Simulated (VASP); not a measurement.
Computed with PBE GGA, VASP's PBE PAW potentials (set 64) (plane waves; VASP 6.6.1).

A VASP calculation is set up with these files.

POSCAR:
```
FeAs
1
    2.9465142490     0.0000000000    -0.0000000000
    0.0000000000     2.9465142490     0.0000000000
   -0.0000000000     0.0000000000     2.9465142490
Fe As
1 1
Direct
  0.0000000000   0.0000000000   0.0000000000
  0.5000000000   0.5000000000   0.5000000000
```

### INCAR
```
ALGO=Normal
EDIFF=1E-7
ENCUT=400
GGA=PE
ICHARG=11
ISMEAR=0
ISPIN=2
LASPH=T
LCHARG=F
LMAXMIX=4
LORBIT=11
LREAL=F
LWAVE=F
MAGMOM=0.9 -0.0
NELM=100
PREC=Accurate
SIGMA=0.05
SYSTEM=FeAs
```

File KPOINTS:
```
k-points along high-symmetry lines
15
Line-mode
Reciprocal
  0.000000   0.000000   0.000000 ! GAMMA
  0.000000   0.500000   0.000000 ! X

  0.000000   0.500000   0.000000 ! X
  0.500000   0.500000   0.000000 ! M

  0.500000   0.500000   0.000000 ! M
  0.000000   0.000000   0.000000 ! GAMMA

  0.000000   0.000000   0.000000 ! GAMMA
  0.500000   0.500000   0.500000 ! R

  0.500000   0.500000   0.500000 ! R
  0.000000   0.500000   0.000000 ! X

  0.500000   0.500000   0.500000 ! R
  0.500000   0.500000   0.000000 ! M
```

POTCAR, in this order: Fe As (PBE.64 set). Program: vasp_std. Read from the step before: CHGCAR.

Output

File OSZICAR:
```
       N       E                     dE             d eps       ncg     rms          rms(c)
DAV:   1     0.495828426629E+02    0.49583E+02   -0.52660E+03  3680   0.110E+03
DAV:   2    -0.944945623954E+01   -0.59032E+02   -0.55743E+02  3760   0.211E+02
DAV:   3    -0.113931744943E+02   -0.19437E+01   -0.18493E+01  4204   0.463E+01
DAV:   4    -0.114292493582E+02   -0.36075E-01   -0.35940E-01  4314   0.558E+00
DAV:   5    -0.114296750762E+02   -0.42572E-03   -0.42561E-03  4264   0.568E-01
DAV:   6    -0.114296829146E+02   -0.78385E-05   -0.78376E-05  4244   0.671E-02
DAV:   7    -0.114296831347E+02   -0.22004E-06   -0.22026E-06  4416   0.894E-03
DAV:   8    -0.114296831402E+02   -0.55636E-08   -0.46231E-08  3202   0.119E-03
   1 F= -.11429683E+02 E0= -.11429024E+02  d E =-.131728E-02  mag=     0.9338
```

File OUTCAR:
```



 magnetization (x)

# of ion       s       p       d       tot
------------------------------------------
    1       -0.003  -0.000   1.093   1.089
    2        0.016  -0.026  -0.009  -0.019
--------------------------------------------------
tot          0.013  -0.026   1.084   1.070
```
(Selected blocks of OUTCAR.)

### OUTCAR
```
 val. band max:        8.7088473808   @ k =   0.3929   0.5000   0.3929

 cond. band min:       8.7439570524   @ k =   0.0000   0.0714   0.0000



 spin component 1

 k-point     1 :       0.0000    0.0000    0.0000
  band No.  band energies     occupation
      1      -6.9985      1.00000
      2       5.1779      1.00000
      3       5.1779      1.00000
      4       7.4981      1.00000
      5       7.4981      1.00000
      6       7.4981      1.00000
      7       9.2216      0.00000
      8       9.2216      0.00000
      9       9.2216      0.00000
     10      14.8800      0.00000

 k-point     2 :       0.0000    0.0357    0.0000
  band No.  band energies     occupation
      1      -6.9782      1.00000
      2       5.1532      1.00000
      3       5.1837      1.00000
      4       7.4509      1.00000
      5       7.4509      1.00000
      6       7.4991      1.00000
      7       9.0865      0.00000
      8       9.2882      0.00000
      9       9.2882      0.00000
     10      14.9816      0.00000

 k-point     3 :       0.0000    0.0714    0.0000
  band No.  band energies     occupation
      1      -6.9172      1.00000
      2       5.0696      1.00000
      3       5.2008      1.00000
      4       7.3275      1.00000
      5       7.3275      1.00000
      6       7.5022      1.00000
      7       8.7440      0.47651
      8       9.4695      0.00000
      9       9.4695      0.00000
     10      15.2005      0.00000

 k-point     4 :       0.0000    0.1071    0.0000
  band No.  band energies     occupation
      1      -6.8162      1.00000
      2       4.9010      1.00000
      3       5.2285      1.00000
      4       7.1621      1.00000
      5       7.1621      1.00000
      6       7.5071      1.00000
      7       8.3259      1.00000
      8       9.7315      0.00000
      9       9.7315      0.00000
     10      15.4048      0.00000

...
```

The density is held fixed in this step and the k-points lie only on lines, so the total energy, stress and magnetic moments printed here aren't those of the crystal. The bands are those of a metal: band 7 crosses the Fermi level, and the small distance between the printed "val. band max" and "cond. band min" comes from the spacing of the k-points and is no gap.

The structure was generated: FeAs was put into the CsCl type type (Pm-3m), which need not be its known phase. It was relaxed first, which changed the volume by -26 %.
